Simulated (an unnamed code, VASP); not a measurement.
# Al (Al(100), strained): VASP beside the unnamed code, part 2 of 2

Aim: how closely do two programs agree when they are given the same cell, functional and k mesh?

VASP 6.6.1 and the unnamed code.

So far: Starting point; VASP: band structure, PBE.

## (3) the unnamed code: band structure, PBE

Level of this step: the unnamed code beside VASP: Kohn-Sham DFT, plane waves, PBE (unnamed code).

The unnamed code runs on its default PAW (the set named soft_2) files.

The same cell, functional, mesh and smearing now go to the unnamed code, which takes its cutoff from its data sets.

input.yaml

```yaml
crystal:
  lattice:
    - [3.98808225, 0.0, 0.0]
    - [0.0, 3.98808225, 0.0]
    - [0.0, 0.0, 24.1503384518]
  atoms:
    - { symbol: Al, position: [0.0, 0.5, 0.3723817236] }
    - { symbol: Al, position: [0.5, 0.0, 0.3723817236] }
    - { symbol: Al, position: [0.0, 0.0, 0.457893147] }
    - { symbol: Al, position: [0.5, 0.5, 0.457893147] }
    - { symbol: Al, position: [0.0, 0.5, 0.542106853] }
    - { symbol: Al, position: [0.5, 0.0, 0.542106853] }
    - { symbol: Al, position: [0.0, 0.0, 0.6276182764] }
    - { symbol: Al, position: [0.5, 0.5, 0.6276182764] }
hamiltonian:
  xc: pbe
  pseudopotentials: { kind: paw }
kpoints:
  mp_grid: { grid: [8, 8, 1] }
  band_path:
    path:
      - [0.5, 0.5, 0.0]
      - [0.46154, 0.46154, 0.0]
      - [0.42308, 0.42308, 0.0]
      - [0.34615, 0.34615, 0.0]
      - [0.30769, 0.30769, 0.0]
      - [0.23077, 0.23077, 0.0]
      - [0.19231, 0.19231, 0.0]
      - [0.15385, 0.15385, 0.0]
      - [0.07692, 0.07692, 0.0]
      - [0.03846, 0.03846, 0.0]
      - [0.0, 0.0, 0.0]
      - [0.0, 0.03846, 0.0]
      - [0.0, 0.07692, 0.0]
      - [0.0, 0.15385, 0.0]
      - [0.0, 0.19231, 0.0]
      - [0.0, 0.26923, 0.0]
      - [0.0, 0.30769, 0.0]
      - [0.0, 0.38462, 0.0]
      - [0.0, 0.42308, 0.0]
      - [0.0, 0.46154, 0.0]
      - [0.0, 0.5, 0.0]
      - [0.03846, 0.5, 0.0]
      - [0.11538, 0.5, 0.0]
      - [0.15385, 0.5, 0.0]
      - [0.19231, 0.5, 0.0]
      - [0.26923, 0.5, 0.0]
      - [0.30769, 0.5, 0.0]
      - [0.38462, 0.5, 0.0]
      - [0.42308, 0.5, 0.0]
      - [0.5, 0.5, 0.0]
    npoints: 1
scf:
  occupations: { method: fermi_dirac, width: 0.1 }
  n_extra_bands: 10
efield:
  axis: 3
  dipole_correction: true
  ramp_width: 0.04
output:
  forces: true
  eigenvalues: true
```

The run is started by

```
$ dft run input.yaml --threads 4 --pin off --max-ram 9216MiB --backend cpu --events-out ev --progress --plain --runs-dir out
```

Numbers of over 12 decimals in the logs are rounded to 6 here.

The program printed:

```text
scf.n_extra_bands = 10 over 12 filled bands (N_el = 24.0): the run solves 22 bands
Engine: dft, aarch64-unknown-linux-gnu
Pseudopotentials: kind: paw
Pseudopotential: Al, paw, valence charge 3, recommended cutoff 420 eV (normal), Al.paw
Functional definition: PBE
  parameter kappa = 0.804
  parameter beta = 0.066725
  exchange = pbe_x(kappa = kappa, mu = beta*pi^2/3)
  correlation = pbe_c(beta = beta)
Crystal: 8 atoms, lattice volume = 384.106 Å³
Basis set: ecut = 420 eV, 7505 PW (Γ), exchange–correlation on 54×54×324 points (8 copies of the dense FFT grid, shifted against one another)
Bands: 22, of which v1, the nominal top of the filled ones, is band 12 counted from 1 (11 counted from 0)
Symmetry: 16 space group operations
k-points: 15 of 64
Non-local potential: Al, projectors of the file, l = 0: 2, l = 1: 2, l = 2: 1
PAW form: soft (Blöchl's): semilocal exchange-correlation on the pseudo side does not see the compensation charge
PAW one-centre angular grid: Al, 110 points (default); XC on 64 Gauss nodes
Initial density: superposition of atomic densities (neutral atoms: chi_scale 0, normalization atom), corrected by the library's trained network
Initial wavefunctions: pseudopotential atomic-orbital guess
Functional: x = pbe(κ = 0.804, μ = 0.219515), c = pbe(β = 0.066725)
SCF iter   1: F=—  HF=-4298.243617 eV  |F-HF|=—  |Δ(HF+E_count)|=         —  Δρ=1.20e-3  dr2=4.81e-2  ethr=1.77e-3  p=0.000 e·Å  D=4.78e-14 V/Å  ΔV_dip=-0.00 eV  dr2_dipole=1.98e-7  V_vac-E_F(+/−)=4.22/4.22 eV  ⟨swp⟩=9.7  Hψ=2335  notcnv=0  defer=1
efield: sawtooth ramp at fractional position 0.9800 (placed from the atoms, in the widest stretch of the axis that holds none; the zero of the levels goes with the place), width 0.0400; the density the first Hamiltonian is built on has a dipole p = 0.000 e·Å; the dipole correction subtracts the counter field D = 4.78e-14 V/Å, which shifts the + side's vacuum level by -0.00 eV against the − side's; the planar-averaged density in the ramp window peaks in size at 2.2e-6 e/Å³
preconditioner: auto → LDOS  [metal: Δε(μ)=0.016 eV  Ē_g=6.638 eV  σ=0.100 eV  W_gap=0.04  n_scr=32 (ndim 8)  ℏωp=9.3 eV  f_vac=0.537  D(μ)=3.14/eV (n_scr^D=8)  β→1.0]
SCF iter   2: F=—  HF=-4298.238658 eV  |F-HF|=—  |Δ(HF+E_count)|=   4.96e-3  Δρ=3.82e-4  dr2=8.31e-4  ethr=2.00e-4  p=-0.000 e·Å  D=-2.73e-5 V/Å  ΔV_dip=0.00 eV  dr2_dipole=2.25e-7  V_vac-E_F(+/−)=4.26/4.26 eV  ⟨swp⟩=2.1  Hψ=495  notcnv=0  defer=2
SCF iter   3: F=—  HF=-4298.239027 eV  |F-HF|=—  |Δ(HF+E_count)|=   3.69e-4  Δρ=8.59e-5  dr2=2.02e-4  ethr=3.46e-6  p=0.000 e·Å  D=4.96e-6 V/Å  ΔV_dip=-0.00 eV  dr2_dipole=2.61e-8  V_vac-E_F(+/−)=4.27/4.28 eV  ⟨swp⟩=2.5  Hψ=623  notcnv=0  defer=2
SCF iter   4: F=—  HF=-4298.239018 eV  |F-HF|=—  |Δ(HF+E_count)|=   9.15e-6  Δρ=2.36e-5  dr2=8.80e-6  ethr=8.40e-7  p=-0.000 e·Å  D=-3.50e-6 V/Å  ΔV_dip=0.00 eV  dr2_dipole=3.35e-9  V_vac-E_F(+/−)=4.27/4.27 eV  ⟨swp⟩=2.3  Hψ=401  notcnv=0  defer=2
SCF iter   5: F=—  HF=-4298.239084 eV  |F-HF|=—  |Δ(HF+E_count)|=   6.60e-5  Δρ=5.67e-6  dr2=1.81e-7  ethr=3.67e-8  p=0.000 e·Å  D=3.85e-7 V/Å  ΔV_dip=-0.00 eV  dr2_dipole=1.35e-9  V_vac-E_F(+/−)=4.27/4.27 eV  ⟨swp⟩=2.6  Hψ=516  notcnv=0  defer=2
SCF iter   6: F=-4298.239084 eV  HF=-4298.239084 eV  |F-HF|=3.31e-9  |Δ(HF+E_count)|=   3.85e-7  Δρ=1.16e-6  dr2=2.91e-8  ethr=4.17e-10  p=-0.000 e·Å  D=-1.21e-6 V/Å  ΔV_dip=0.00 eV  dr2_dipole=6.91e-10  V_vac-E_F(+/−)=4.27/4.27 eV  ⟨swp⟩=12.1  Hψ=1847  notcnv=0
SCF 1 converged in 6 iterations: F = -4298.239084 eV  dr2 = 2.91e-8
  greatest PAW one-centre occupation: 0.476 electrons in one spin orbital (limit 2), on the Al atom at site 7 (counted from 0), in its partial waves of l = 0
NSCF: frozen V_eff on 30 k-points
efield: sawtooth ramp at fractional position 0.9800 (kept from the solve that this one continues, or follows in the run), width 0.0400; the density the first Hamiltonian is built on has a dipole p = -0.000 e·Å; the dipole correction subtracts the counter field D = -1.21e-6 V/Å, which shifts the + side's vacuum level by +0.00 eV against the − side's; the planar-averaged density in the ramp window peaks in size at 2.2e-7 e/Å³
SCF converged after 6 iterations
Free energy (F): -4298.239084 eV
Harris-Foulkes:  -4298.239084 eV  (|F-HF|=3.31e-9)
Internal energy: -4298.131430 eV  (E = F + TS)
E sigma→0 (E₀):  -4298.185257 eV
Entropy (-TS):   -0.107654 eV (-13.457 meV/atom)
Fermi energy:    -0.048329 eV
Dipole field:    D = -0.000027 V/Å  (p = -0.000057 e·Å, saw-weighted, corrected)
Work function:   Φ+ = 4.2668 eV   Φ− = 4.2662 eV
Levels:          The Fermi level and band energies are counted from a zero that moves with the ramp; work functions are not
--- Per-component energies (eV) ---
  E_band       = -98.230315
  E_kinetic    = 173.802101
  E_local      = -5663.971839  (includes V_loc(G=0)·N_el)
  E_nonlocal   = 84.210592
  E_hartree    = 2780.921215
  E_xc         = -312.880336
  E_vxc        = -224.885873  (∫ρ·V_xc dr)
  E_paw        = -3738.557162  (= ΣΔE_a)
  E_vpaw       = -29.218700  (= ΣTr[D̂ρ^β])
  E_aug_tail   = -0.000017  (compensation charges beyond the density's cutoff)
  E_efield     = 0.000000  (sawtooth field / dipole correction)
  E_vefield    = 0.000000  (∫n·V_field dr)
  E_ewald      = 2378.344015
  E_smearing   = -0.107654  (= −TS)
  E_closure    = 0.000000  (closes the sum)
  Σ components = -4298.239084   (vs F -4298.239084, Δ=0.00e0)
--- Forces (eV/Å), atoms counted from 1 ---
  atom   1  Al    -0.00000000    -0.00000000    -0.01322245
  atom   2  Al    -0.00000000     0.00000000    -0.01322245
  atom   3  Al     0.00000000     0.00000000    -0.01024969
  atom   4  Al     0.00000000     0.00000000    -0.01024969
  atom   5  Al    -0.00000000    -0.00000000     0.01029925
  atom   6  Al     0.00000000     0.00000000     0.01029925
  atom   7  Al     0.00000000    -0.00000000     0.01317018
  atom   8  Al     0.00000000    -0.00000000     0.01317018
  max |Σ_I F_I| component: 5.41e-6 eV/Å
--- Band table (eV; the first three rows and the last of 15) ---
  k-point 0: bands = [... 8 lower, -1.0953, -0.9458, -0.9458, 0.4757, 0.4757, 0.8181, 0.8181, 1.2225, ... 6 higher]
  k-point 1: bands = [... 8 lower, -0.9628, -0.7785, -0.5604, 0.5073, 0.9075, 0.9502, 1.3554, 1.9775, ... 6 higher]
  k-point 2: bands = [... 8 lower, -1.6381, -0.5651, -0.3907, 0.4987, 0.9954, 1.3467, 1.7384, 2.4211, ... 6 higher]
  k-point 14: bands = [... 8 lower, -2.8163, -2.8163, -2.8163, -2.8163, -0.0628, -0.0628, -0.0628, -0.0628, ... 6 higher]
```

Elapsed: 6 s, on 4 threads of Arm Neoverse V1, shared host; peak memory 0.6 GiB.

Reading the cycles: dr2 is the Hartree energy of the density residual (eV), the measure of convergence; HF is the Harris–Foulkes estimate of the energy, which meets the free energy F at convergence.

## (4) Comparison

Known differences besides the potentials themselves: the cutoff is 420 eV in the unnamed code and 300 eV in VASP (PREC = Normal); VASP leaves aspherical gradient terms in its spheres out (LASPH is not set), the unnamed code keeps them. Total energies have different zeros and are not compared.

Both answers:

```tsv
quantity	unnamed code	VASP	difference
work function, lower of the two faces (eV)	4.27	4.27	0.00
work function, higher of the two faces (eV)	4.27	4.27	0.00
```

At this near-relaxed geometry the largest component of a force difference is 3 meV/Å. Levels from 3 eV below to 2 eV above the Fermi level differ by 3 meV r.m.s. and 7 meV at most; each VASP level is matched to the nearest of the unnamed code, which flatters the figure a little. VASP's log warns that it found no field-free region in the vacuum, so its work functions are uncertain.

## (5) Results

```json
{"r.m.s. difference of levels near the Fermi level (band structure, PBE)": "3.0 meV"}
```

**Reading.** The r.m.s. difference of levels near the Fermi level is 3.0 meV (band structure, PBE), within the 80 meV picked in this series as the mark of a large difference. Such differences can come from data sets, numerical settings and the points named under the comparisons, not from the functional's error against experiment.

[Lines on the potential files, build, host, timing and source positions are cut from VASP's logs without a mark.]

[Logs are printed without paths, hosts, clocks, repeated set-up lines and the standing remarks that a program may print on its own settings, such as how far it seeks lower states.]

[Hosts, paths, dates, database ids (printed as entryN), source tags and the programs' standing remarks are cut or masked in the printed files.]
